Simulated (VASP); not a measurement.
VASP runs on CsCdF₃ (space group Pm-3m) share one base input (PBEsol GGA, plane waves, VASP's PBE PAW potentials (set 64)) and change the settings named in each case.

INCAR:
```
! general
SYSTEM =CsCdF3
PREC   =Accurate
ENCUT  =400
LREAL  =.False.
LASPH  =.True.

! electronic loop
EDIFF  =1E-6
NELM   =100
ALGO   =Normal
LMAXMIX=4

! smearing
ISMEAR =0
SIGMA  =0.01

! functional
GGA    =PS

! ions
ISIF   =2

! output
LWAVE  =.False.
LCHARG =.False.
```

### POSCAR
```
CsCdF3
1
    4.4868100000     0.0000000000     0.0000000000
    0.0000000000     4.4868100000     0.0000000000
    0.0000000000     0.0000000000     4.4868100000
Cs Cd F
1 1 3
Direct
  0.0000000000   0.0000000000   0.0000000000
  0.5000000000   0.5000000000   0.5000000000
  0.0000000000   0.5000000000   0.5000000000
  0.5000000000   0.0000000000   0.5000000000
  0.5000000000   0.5000000000   0.0000000000
```

### KPOINTS
```
K-points
0
gamma
5 5 5
```

POTCAR, in this order: Cs_sv Cd F (PBE.64 set). Program: vasp_std.

```json
[
 {"change": "base run", "E(σ→0) (eV/atom)": "-4.0501", "pressure (GPa)": "-6.91"},
 {"change": "GGA removed, POTCAR Cs_sv Cd F (LDA.64 set)", "E(σ→0) (eV/atom)": "-4.3766", "pressure (GPa)": "-10.25"},
 {"change": "GGA_COMPAT = .FALSE., LNONCOLLINEAR = .TRUE., LSORBIT = .TRUE., MAGMOM = 0.0 0.0 0.0 0.0 0.0 0.0 0.0 0.0 0.0 0.0 0.0 0.0 0.0 0.0 0.0, program vasp_ncl", "E(σ→0) (eV/atom)": "-4.0875", "pressure (GPa)": "-6.91"},
 {"change": "KPOINTS 4×4×4 Γ-centred mesh", "E(σ→0) (eV/atom)": "-4.0496", "pressure (GPa)": "?"}
]
```

Q: What belongs in the gaps?

A: 
- KPOINTS 4×4×4 Γ-centred mesh, pressure (GPa): -6.94

Energies of different potentials or functionals have different zeros.  Unless said otherwise, spin-orbit coupling is left out, though it shifts the bands of the heavy elements here. At 400 eV the pressure can carry a Pulay error.

Left out are runs that ran out of time, are held back, or changed the cell or the kind of run, fixed moments of cells without a moment, rows past the twelfth, gaps on odd meshes, pressures of charged cells and columns that move by less than the noise.

The structure comes from a computed database's CsCdF3 entry (Pm-3m); how it stands against other phases isn't given here. The cell was not relaxed at this level.
